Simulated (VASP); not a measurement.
# CdH2: band edges, masses and strain, part 2 of 11

Aim: the gap of CdH2, the masses at its band edges and their response to strain. The cell is generated by rule, not measured, and may not be a known phase.

VASP 6.6.1, plane waves and PAW; the level of theory is named at each step.

So far, least gap on mesh and path (eV): step 3 (bands on a dense mesh) 1.32.

## Step 4: Effective masses

Level of this step: PBE; plane waves and PAW (Cd, H); invented cell (VASP).

Masses follow from the curvature at each edge; two step lengths test the parabola and the numerical noise.

File INCAR:

```
SYSTEM = CdH2
PREC = Accurate
ENCUT = 400
EDIFF = 1E-08
NELM = 100
ISMEAR = 0
SIGMA = 0.02
LREAL = .FALSE.
ALGO = Normal
GGA = PE
NBANDS = 13
LORBIT = 11
LWAVE = .FALSE.
LCHARG = .FALSE.
KPAR = 4
```

File POSCAR:

```
CdH2
1.0
    3.3234005750      0.0000000000      0.0000000000
   -1.6617002870      2.8781493250      0.0000000000
    0.0000000000      0.0000000000      5.6135500000
Cd H
1 2
Direct
    0.0000000000      0.0000000000      0.0000000000
    0.3333333330      0.6666666670      0.1689367842
    0.6666666670      0.3333333330      0.8310632158
```

File KPOINTS:

```
Automatic mesh
0
Gamma
10 10 6
0 0 0
```

File KPOINTS_OPT:

```
points round the band edges
26
Reciprocal
  0.2318840600   0.2318840600   0.0000000000 1
  0.3333333300   0.3333333300   0.0000000000 1
  0.2276525750   0.2339998025   0.0000000000 1
  0.2361155450   0.2297683175   0.0000000000 1
  0.2318840600   0.2282194865   0.0000000000 1
  0.2318840600   0.2355486335   0.0000000000 1
  0.2318840600   0.2318840600  -0.0071473938 1
  0.2318840600   0.2318840600   0.0071473938 1
  0.2160159911   0.2398180944   0.0000000000 1
  0.2477521289   0.2239500256   0.0000000000 1
  0.2318840600   0.2181419092   0.0000000000 1
  0.2318840600   0.2456262108   0.0000000000 1
  0.2318840600   0.2318840600  -0.0268027269 1
  0.2318840600   0.2318840600   0.0268027269 1
  0.3291018450   0.3354490725   0.0000000000 1
  0.3375648150   0.3312175875   0.0000000000 1
  0.3333333300   0.3296687565   0.0000000000 1
  0.3333333300   0.3369979035   0.0000000000 1
  0.3333333300   0.3333333300  -0.0071473938 1
  0.3333333300   0.3333333300   0.0071473938 1
  0.3174652611   0.3412673644   0.0000000000 1
  0.3492013989   0.3253992956   0.0000000000 1
  0.3333333300   0.3195911792   0.0000000000 1
  0.3333333300   0.3470754808   0.0000000000 1
  0.3333333300   0.3333333300  -0.0268027269 1
  0.3333333300   0.3333333300   0.0268027269 1
```

Potentials, in the order of the species: Cd and H (PBE family, release 64).

The run is started by

```
> mpirun -np 4 vasp_std
```

The program printed:

```text
[... set-up lines as in an earlier step ...]
 entering main loop
       N       E                     dE             d eps       ncg     rms          rms(c)
DAV:   1     0.631149457396E+02    0.63115E+02   -0.59891E+03  1952   0.761E+02
DAV:   2    -0.500131521257E+01   -0.68116E+02   -0.64573E+02  2262   0.217E+02
DAV:   3    -0.686204489374E+01   -0.18607E+01   -0.18586E+01  2162   0.396E+01
DAV:   4    -0.686691138641E+01   -0.48665E-02   -0.48664E-02  2122   0.208E+00
DAV:   5    -0.686694412712E+01   -0.32741E-04   -0.32741E-04  2242   0.147E-01    0.685E+00
DAV:   6    -0.632453132590E+01    0.54241E+00   -0.70735E-01  2474   0.107E+01    0.515E+00
DAV:   7    -0.622312003927E+01    0.10141E+00   -0.35096E-01  1982   0.396E+00    0.170E+00
DAV:   8    -0.622615396079E+01   -0.30339E-02   -0.42499E-02  2037   0.249E+00    0.254E-01
DAV:   9    -0.622661352155E+01   -0.45956E-03   -0.12583E-03  2122   0.457E-01    0.138E-01
DAV:  10    -0.622693983756E+01   -0.32632E-03   -0.31311E-04  2052   0.160E-01    0.197E-02
DAV:  11    -0.622695241079E+01   -0.12573E-04   -0.15246E-05  2217   0.317E-02    0.157E-02
DAV:  12    -0.622695317133E+01   -0.76054E-06   -0.24370E-06  2027   0.154E-02    0.218E-03
DAV:  13    -0.622695321422E+01   -0.42887E-07   -0.17391E-07  2172   0.367E-03    0.194E-03
DAV:  14    -0.622695323244E+01   -0.18221E-07   -0.41281E-08  1997   0.152E-03    0.285E-04
DAV:  15    -0.622695323237E+01    0.68894E-10   -0.19034E-09  1521   0.471E-04
   1 F= -.62269532E+01 E0= -.62269532E+01  d E =-.133851E-16
 Start KPOINTS_OPT (optional k-point list driver)
k-point batch [1-26\26]
       N       E                     dE             ncg
DAV:   1    -0.223551824583E+03   -0.12675E+05      724
DAV:   2    -0.186746607637E+04   -0.16439E+04      771
DAV:   3    -0.191608283074E+04   -0.48617E+02      721
DAV:   4    -0.191622312387E+04   -0.14029E+00      836
DAV:   5    -0.191622414111E+04   -0.10172E-02      756
DAV:   6    -0.191622415412E+04   -0.13006E-04      766
DAV:   7    -0.191622415432E+04   -0.19494E-06      801
DAV:   8    -0.191622415432E+04   -0.15707E-08      543
```

The job ended after 12 s (4 MPI ranks of AMD EPYC 7R43, shared host; peak memory 0.65 GiB; 44 s of CPU time).

OUTCAR, selected parts (step 4):

```text
The static configuration has the point symmetry D_3d.

 Found     72 irreducible k-points:

   NELECT =      14.0000    total number of electrons

 E-fermi :  -2.1601

 k-point     1 :       0.0000    0.0000    0.0000
  band No.  band energies     occupation
    ...
      3      -9.6494      2.00000
      4      -9.3168      2.00000
      5      -9.3168      2.00000
      6      -8.4444      2.00000
      7      -4.0936      2.00000
      8       2.6936      0.00000
      9       6.6277      0.00000
     10       7.7821      0.00000
     11      10.9946      0.00000
     12      10.9946      0.00000
    ...

 k-point     2 :       0.1000    0.0000    0.0000
  band No.  band energies     occupation
    ...
      3      -9.6004      2.00000
      4      -9.3780      2.00000
      5      -9.3244      2.00000
      6      -8.3441      2.00000
      7      -3.8622      2.00000
      8       2.8553      0.00000
      9       6.2082      0.00000
     10       6.8994      0.00000
     11       9.9832      0.00000
     12      10.2532      0.00000
    ...

  Total       -1.5548992     -1.5548992     -0.2375984     -0.0000000      0.0000000     -0.0000000
  in kB      -46.3958587    -46.3958587     -7.0895784     -0.0000000      0.0000000     -0.0000000
  external PRESSURE =     -33.2937653 kB  Pullay stress =       0.0000000 kB

 POSITION                                       TOTAL-FORCE (eV/Angst)
 -----------------------------------------------------------------------------------
      0.00000      0.00000      0.00000         0.000000      0.000000      0.000000
     -0.00000      1.91877      0.94834        -0.000000      0.000000     -0.000459
      1.66170      0.95938      4.66521         0.000000      0.000000      0.000459
 -----------------------------------------------------------------------------------
    total drift:                                0.000000      0.000000     -0.000000

  FREE ENERGIE OF THE ION-ELECTRON SYSTEM (eV)
  ---------------------------------------------------
  free  energy   TOTEN  =        -6.2269532324 eV

  energy  without entropy=       -6.2269532324  energy(sigma->0) =       -6.22695323

[... 9 parts as in an earlier step ...]

[... 5 further parts left out ...]
```

This step gave:

```yaml
scf_cycles: 15
bands: 13
irreducible_k_points: 72
fermi_energy: -2.160 eV
pressure: -3.329 GPa
least_direct_gap_at_k: 0.3, 0.3, 0
```

Central differences; holes have negative curvature. Effective masses along the Cartesian axes:

```
edge  band from the gap  direction  step (Å⁻¹)  mass (electron masses)
 VBM                 -1          x       0.008                 -0.4174
 VBM                 -1          y       0.008                 -0.3777
 VBM                 -1          z       0.008                  -1.307
 VBM                 -1          x        0.03                 -0.5099
 VBM                 -1          y        0.03                 -0.4083
 VBM                 -1          z        0.03                  -3.101
 CBM                  1          x       0.008                  0.2132
 CBM                  1          y       0.008                  0.2132
 CBM                  1          z       0.008                   3.771
 CBM                  1          x        0.03                  0.2139
 CBM                  1          y        0.03                  0.2139
 CBM                  1          z        0.03                   3.779
```

The run ends at a pressure of -3.33 GPa, with forces up to 4.6e-4 eV/Å.

## Step 5: Bands with spin-orbit coupling

This step: PBE, spin-orbit coupling; plane waves and PAW (Cd, H); invented cell (VASP 6.6.1).

Spin-orbit coupling can split and shift the band edges, more so for heavy elements, so the bands are solved again with spinors.

File INCAR:

```
SYSTEM = CdH2
PREC = Accurate
ENCUT = 400
EDIFF = 1E-06
NELM = 100
ISMEAR = 0
SIGMA = 0.02
LREAL = .FALSE.
ALGO = Normal
GGA = PE
LNONCOLLINEAR = .TRUE.
MAGMOM = 0 0 0 0 0 0 0 0 0
NBANDS = 26
GGA_COMPAT = .FALSE.
LASPH = .TRUE.
LSORBIT = .TRUE.
LORBIT = 11
LWAVE = .FALSE.
LCHARG = .FALSE.
KPAR = 4
ISIF = 2
```

POSCAR is that of step 4.

KPOINTS is that of step 4.

File KPOINTS_OPT:

```
Line mode
16
Line-mode
Reciprocal
  0.00000000   0.00000000   0.00000000 GAMMA
  0.50000000   0.00000000   0.00000000 M

  0.50000000   0.00000000   0.00000000 M
  0.33333333   0.33333333   0.00000000 K

  0.33333333   0.33333333   0.00000000 K
  0.00000000   0.00000000   0.00000000 GAMMA

  0.00000000   0.00000000   0.00000000 GAMMA
  0.00000000   0.00000000   0.50000000 A

  0.00000000   0.00000000   0.50000000 A
  0.50000000   0.00000000   0.50000000 L

  0.50000000   0.00000000   0.50000000 L
  0.33333333   0.33333333   0.50000000 H

  0.33333333   0.33333333   0.50000000 H
  0.00000000   0.00000000   0.50000000 A

  0.50000000   0.00000000   0.50000000 L
  0.50000000   0.00000000   0.00000000 M

  0.33333333   0.33333333   0.00000000 K
  0.33333333   0.33333333   0.50000000 H
```

The run is started by

```
> mpirun -np 4 vasp_ncl
```

The program printed:

```text
[... set-up lines as in an earlier step ...]
 entering main loop
       N       E                     dE             d eps       ncg     rms          rms(c)
DAV:   1     0.709059382710E+02    0.70906E+02   -0.57682E+03  3872   0.768E+02
DAV:   2    -0.451381831965E+01   -0.75420E+02   -0.72630E+02  4336   0.234E+02
DAV:   3    -0.688528843037E+01   -0.23715E+01   -0.23634E+01  4424   0.452E+01
DAV:   4    -0.689373869857E+01   -0.84503E-02   -0.84492E-02  4162   0.265E+00
DAV:   5    -0.689380953177E+01   -0.70833E-04   -0.70833E-04  4116   0.207E-01    0.697E+00
DAV:   6    -0.634862531177E+01    0.54518E+00   -0.57336E-01  4228   0.110E+01    0.529E+00
DAV:   7    -0.625005165600E+01    0.98574E-01   -0.41786E-01  3882   0.452E+00    0.173E+00
DAV:   8    -0.625344074968E+01   -0.33891E-02   -0.50946E-02  3896   0.282E+00    0.339E-01
DAV:   9    -0.625368470739E+01   -0.24396E-03   -0.11083E-03  4066   0.485E-01    0.188E-01
DAV:  10    -0.625416189796E+01   -0.47719E-03   -0.58292E-04  3888   0.249E-01    0.919E-02
DAV:  11    -0.625424426065E+01   -0.82363E-04   -0.23952E-04  3972   0.212E-01    0.240E-02
DAV:  12    -0.625424572693E+01   -0.14663E-05   -0.86840E-06  3954   0.235E-02    0.126E-02
DAV:  13    -0.625424639737E+01   -0.67045E-06   -0.25150E-06  3412   0.144E-02
   1 F= -.62542464E+01 E0= -.62542464E+01  d E =-.103905E-19  mag=    -0.0000    -0.0000    -0.0000
 Start KPOINTS_OPT (optional k-point list driver)
k-point batch [1-72\144]
       N       E                     dE             ncg
DAV:   1    -0.274863092067E+04   -0.18421E+05     3912
DAV:   2    -0.826001850749E+04   -0.55114E+04     4462
DAV:   3    -0.842394074286E+04   -0.16392E+03     4452
DAV:   4    -0.842454698109E+04   -0.60624E+00     4136
DAV:   5    -0.842455389059E+04   -0.69095E-02     4192
DAV:   6    -0.842455403789E+04   -0.14730E-03     4212
DAV:   7    -0.842455404163E+04   -0.37362E-05     3436
DAV:   8    -0.842455404179E+04   -0.16251E-06     2482
k-point batch [73-144\144]
       N       E                     dE             ncg
DAV:   1    -0.260824152495E+04   -0.33186E+05     3864
DAV:   2    -0.794173400862E+04   -0.53335E+04     4228
DAV:   3    -0.811215452469E+04   -0.17042E+03     4510
DAV:   4    -0.811279185078E+04   -0.63733E+00     4208
DAV:   5    -0.811279869642E+04   -0.68456E-02     4334
DAV:   6    -0.811279883487E+04   -0.13845E-03     4372
DAV:   7    -0.811279883814E+04   -0.32691E-05     3494
DAV:   8    -0.811279883830E+04   -0.15712E-06     2660
```

Wall time 71 s (4 MPI ranks); peak memory 1.3 GiB.

Parts of OUTCAR (step 5):

```text
   k-points           NKPTS =     72   k-points in BZ     NKDIM =     72   number of bands    NBANDS=     26

   NELECT =      14.0000    total number of electrons

 E-fermi :  -2.1479

 k-point     1 :       0.0000    0.0000    0.0000
  band No.  band energies     occupation
    ...
     10      -9.0870      1.00000
     11      -8.4078      1.00000
     12      -8.4078      1.00000
     13      -4.0964      1.00000
     14      -4.0964      1.00000
     15       2.6930      0.00000
     16       2.6930      0.00000
     17       6.6212      0.00000
     18       6.6212      0.00000
     19       7.7811      0.00000
    ...

  Total       -1.5653284     -1.5653284     -0.2400675     -0.0000000      0.0000000      0.0000000
  in kB      -46.7070505    -46.7070505     -7.1632549     -0.0000000      0.0000000      0.0000000
  external PRESSURE =     -33.5257853 kB  Pullay stress =       0.0000000 kB

 POSITION                                       TOTAL-FORCE (eV/Angst)
 -----------------------------------------------------------------------------------
      0.00000      0.00000      0.00000        -0.000000      0.000000      0.000000
     -0.00000      1.91877      0.94834         0.000000     -0.000000     -0.002707
      1.66170      0.95938      4.66521        -0.000000      0.000000      0.002707
 -----------------------------------------------------------------------------------
    total drift:                                0.000000      0.000000     -0.000000

  FREE ENERGIE OF THE ION-ELECTRON SYSTEM (eV)
  ---------------------------------------------------
  free  energy   TOTEN  =        -6.2542463974 eV

  energy  without entropy=       -6.2542463974  energy(sigma->0) =       -6.25424640

 Spin-Orbit-Coupling matrix elements
 Ion:    1  E_soc:     -0.0544340
 Ion:    2  E_soc:     -0.0000000
 Ion:    3  E_soc:     -0.0000000

 magnetization (x)
# of ion       s       p       d       tot
------------------------------------------
    1        0.000   0.000   0.000   0.000
    2        0.000   0.000   0.000   0.000
    3        0.000   0.000   0.000   0.000
--------------------------------------------------
tot          0.000   0.000   0.000   0.000

 magnetization (y)
# of ion       s       p       d       tot
------------------------------------------
    1       -0.000  -0.000   0.000  -0.000
    2        0.000   0.000   0.000   0.000
    3        0.000   0.000   0.000   0.000
--------------------------------------------------
tot          0.000  -0.000   0.000   0.000

 magnetization (z)
# of ion       s       p       d       tot
------------------------------------------
    1        0.000   0.000   0.000   0.000
    2        0.000   0.000   0.000   0.000
    3        0.000   0.000   0.000   0.000
--------------------------------------------------
tot          0.000   0.000   0.000   0.000

[... 7 parts as in an earlier step ...]

[... 9 further parts left out ...]
```

LASPH is switched on together with spin-orbit coupling, so the change from the scalar run holds both.

This step gave:

```yaml
scf_cycles: 13
bands: 26
free_energy_toten: -6.254 eV
fermi_energy: -2.148 eV
pressure: -3.353 GPa
least_gap_on_mesh_and_path: 1.327 eV
least_direct_gap_on_mesh_and_path: 2.215 eV
valence_top_at_k: 0.2222, 0.2222, 0
least_direct_gap_at_k: 0.2889, 0.2889, 0
```

The spin moment in the PAW sphere vanishes on all atoms.

On-site spin-orbit energy by atom:

```
atom  on-site spin-orbit energy (eV)
 Cd1                         -0.0544
  H2                          0.0000
  H3                          0.0000
```

The electronic bands at the labelled points (eV, zero at the valence-band top; v1 is the highest filled band, c1 the lowest empty one):

```
          point     v4     v3     v2     v1    c1    c2    c3    c4
              Γ  -6.24  -6.24  -1.93  -1.93  4.86  4.86  8.79  8.79
0.47 of the way  -5.61  -5.61  -0.85  -0.85  5.65  5.65  5.74  5.74
              M  -3.18  -3.18  -1.02  -1.02  3.42  3.42  4.85  4.85
0.47 of the way  -2.65  -2.65  -0.89  -0.89  2.72  2.72  5.28  5.28
              K  -1.23  -1.23  -1.19  -1.19  1.33  1.33  6.57  6.57
0.47 of the way  -4.92  -4.92  -0.31  -0.31  4.69  4.69  5.75  5.75
              Γ  -6.24  -6.24  -1.93  -1.93  4.86  4.86  8.79  8.79
0.47 of the way  -6.20  -6.20  -2.13  -2.13  5.42  5.42  8.75  8.75
              A  -6.14  -6.14  -2.37  -2.37  6.26  6.26  8.61  8.61
0.47 of the way  -5.51  -5.51  -1.25  -1.25  5.29  5.29  6.89  6.89
              L  -3.13  -3.13  -0.95  -0.95  3.12  3.12  4.07  4.07
0.47 of the way  -2.59  -2.59  -0.83  -0.83  2.65  2.65  4.48  4.48
              H  -1.19  -1.19  -1.15  -1.15  1.47  1.47  5.77  5.77
0.47 of the way  -4.83  -4.83  -0.64  -0.64  4.77  4.77  5.09  5.09
              A  -6.14  -6.14  -2.37  -2.37  6.26  6.26  8.61  8.61
      jump to L  -3.13  -3.13  -0.95  -0.95  3.12  3.12  4.07  4.07
0.53 of the way  -3.16  -3.16  -0.99  -0.99  3.27  3.27  4.46  4.46
              M  -3.18  -3.18  -1.02  -1.02  3.42  3.42  4.85  4.85
      jump to K  -1.23  -1.23  -1.19  -1.19  1.33  1.33  6.57  6.57
0.53 of the way  -1.20  -1.20  -1.17  -1.17  1.40  1.40  6.11  6.11
              H  -1.19  -1.19  -1.15  -1.15  1.47  1.47  5.77  5.77
```

Of the projections kept (Cd, H), the largest for each band there; the rest of the weight can lie on other orbitals:

```
point       v4       v3       v2       v1       c1       c2       c3       c4
    Γ  Cd 0.85  Cd 0.85   H 0.74   H 0.74  Cd 0.92  Cd 0.92   H 0.73   H 0.73
    M   H 0.64   H 0.64  Cd 0.72  Cd 0.72  Cd 0.57  Cd 0.57  Cd 0.81  Cd 0.81
    K   H 0.52   H 0.52   H 0.55   H 0.55  Cd 0.98  Cd 0.98  Cd 0.71  Cd 0.71
    Γ  Cd 0.85  Cd 0.85   H 0.74   H 0.74  Cd 0.92  Cd 0.92   H 0.73   H 0.73
    A  Cd 0.84  Cd 0.84   H 0.73   H 0.73   H 1.00   H 1.00  Cd 0.53  Cd 0.53
    L   H 0.63   H 0.63  Cd 0.71  Cd 0.71  Cd 0.62  Cd 0.62  Cd 0.84  Cd 0.84
```

(Continued in part 3 of 11.)

[Lines on the potential files, build, host, timing and source positions are cut from VASP's logs without a mark.]

[Logs are printed without paths, hosts, clocks, repeated set-up lines and the standing remarks that a program may print on its own settings, such as how far it seeks lower states.]

[Hosts, paths, dates, database ids (printed as entryN), source tags and the programs' standing remarks are cut or masked in the printed files.]

[In band tables of VASP the shares of atoms and orbitals are scaled to a sum of 1 inside the atoms' spheres.]
